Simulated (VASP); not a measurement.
A VASP calculation is set up with these files.

**POSCAR**
```
Fe
1
   -1.4350000000     1.4350000000     1.4350000000
    1.4350000000    -1.4350000000     1.4350000000
    1.4350000000     1.4350000000    -1.4350000000
Fe
1
Direct
  0.0000000000   0.0000000000   0.0000000000
```

File KPOINTS:
```
Automatic mesh
0
Gamma
13 13 13
0 0 0
```

INCAR:
```
SYSTEM = Fe
PREC = Accurate
ENCUT = 400
EDIFF = 1E-6
NELM = 100
ALGO = Normal
LREAL = .FALSE.
LASPH = .TRUE.
ISMEAR = 1
SIGMA = 0.1
LMAXMIX = 4
ISPIN = 2
MAGMOM = 2.5
LORBIT = 10
LWAVE = .FALSE.
LCHARG = .FALSE.
ISIF = 2
METAGGA = R2SCAN
LEPSILON = .TRUE.
```

POTCAR, in this order: Fe (PBE.64 set). Program: vasp_std.

Output of the run:

**standard output**
```
 POSCAR found type information on POSCAR Fe
 POSCAR found :  1 types and       1 ions
 Reading from existing POTCAR
 Reading from existing POTCAR

 -----------------------------------------------------------------------------
|                                                                             |
|               ----> ADVICE to this user running VASP <----                  |
|                                                                             |
|     You enforced a specific xc type in the INCAR file but a different       |
|     type was found in the POTCAR file.                                      |
|     I HOPE YOU KNOW WHAT YOU ARE DOING!                                     |
|                                                                             |
 -----------------------------------------------------------------------------

 LDA part: xc-table for (None), standard interpolation
 POSCAR, INCAR and KPOINTS ok, starting setup
 WAVECAR not read
 entering main loop
       N       E                     dE             d eps       ncg     rms          rms(c)
DAV:   1     0.758123769798E+01    0.75812E+01   -0.36743E+03  3161   0.906E+02
DAV:   2    -0.156156649018E+02   -0.23197E+02   -0.21499E+02  3069   0.124E+02
DAV:   3    -0.158925691125E+02   -0.27690E+00   -0.27502E+00  3348   0.190E+01
DAV:   4    -0.158943711354E+02   -0.18020E-02   -0.18019E-02  3415   0.141E+00
DAV:   5    -0.158943927539E+02   -0.21619E-04   -0.21617E-04  3264   0.137E-01    0.119E+01
DAV:   6    -0.143791155505E+02    0.15153E+01   -0.19293E+01  3203   0.718E+01    0.795E+00
DAV:   7    -0.143330196042E+02    0.46096E-01   -0.18323E+00  3330   0.191E+01    0.473E+00
DAV:   8    -0.143705557120E+02   -0.37536E-01   -0.99840E-02  3842   0.292E+00    0.241E+00
DAV:   9    -0.143577370341E+02    0.12819E-01   -0.91247E-02  3399   0.287E+00    0.820E-01
DAV:  10    -0.143605003124E+02   -0.27633E-02   -0.66045E-02  3443   0.272E+00    0.386E-01
DAV:  11    -0.143640354001E+02   -0.35351E-02   -0.55950E-03  3378   0.899E-01    0.920E-02
DAV:  12    -0.143639828138E+02    0.52586E-04   -0.53238E-05  3325   0.942E-02    0.583E-02
DAV:  13    -0.143640352846E+02   -0.52471E-04   -0.10213E-04  3669   0.996E-02    0.165E-02
DAV:  14    -0.143640423077E+02   -0.70230E-05   -0.65615E-06  2562   0.324E-02    0.374E-03
DAV:  15    -0.143640380591E+02    0.42486E-05   -0.34105E-07  1528   0.794E-03    0.130E-03
DAV:  16    -0.143640358114E+02    0.22477E-05   -0.79206E-08  1524   0.399E-03    0.489E-04
DAV:  17    -0.143640353602E+02    0.45113E-06   -0.79149E-09  1524   0.118E-03
   1 F= -.14364035E+02 E0= -.14364053E+02  d E =0.516601E-04  mag=     2.6468

 -----------------------------------------------------------------------------
|                                                                             |
|     EEEEEEE  RRRRRR   RRRRRR   OOOOOOO  RRRRRR      ###     ###     ###     |
|     E        R     R  R     R  O     O  R     R     ###     ###     ###     |
|     E        R     R  R     R  O     O  R     R     ###     ###     ###     |
|     EEEEE    RRRRRR   RRRRRR   O     O  RRRRRR       #       #       #      |
|     E        R   R    R   R    O     O  R   R                               |
|     E        R    R   R    R   O     O  R    R      ###     ###     ###     |
|     EEEEEEE  R     R  R     R  OOOOOOO  R     R     ###     ###     ###     |
|                                                                             |
|     You have switched on METAGGA and linear-response routines. This         |
|     combination is currently not supported. If you have selected            |
|     LEPSILON=.TRUE., you can try using LCALCEPS=.TRUE. instead. In all      |
|     other cases, VASP will stop. SOOO sorry...                              |
|                                                                             |
|       ---->  I REFUSE TO CONTINUE WITH THIS SICK JOB ... BYE!!! <----       |
|                                                                             |
 -----------------------------------------------------------------------------
```

Question: Read input and log: which fault does this run have?
A. LDAUL, LDAUU and LDAUJ hold more entries than there are species
B. NBANDS is too small to hold all electrons
C. LEPSILON was set with a meta-GGA
D. one atom is typed twice, on or next to the same site

Answer: C, LEPSILON was set with a meta-GGA. VASP stops with an error: You have switched on METAGGA and linear-response routines. This combination is currently not supported. If you have selected LEPSILON=.TRUE., you can try using LCALCEPS=.TRUE. instead. In all other cases, VASP will stop. SOOO sorry... ----> I REFUSE TO CONTINUE WITH THIS SICK JOB ... BYE!!! <----

To mend it here, leave LEPSILON out: iron is a metal, and has no finite static dielectric constant to compute. For an insulator, use a GGA with LEPSILON, or finite fields (LCALCEPS) with the meta-GGA. The plain static run on this cell (PBE GGA, plane waves, VASP's PBE PAW potentials (set 64)) converges, and its OSZICAR ends with
```
   1 F= -.82262588E+01 E0= -.82261999E+01  d E =-.176767E-03  mag=     2.2181
```

The compound is Fe in the bcc structure. The cell was not relaxed at this level.
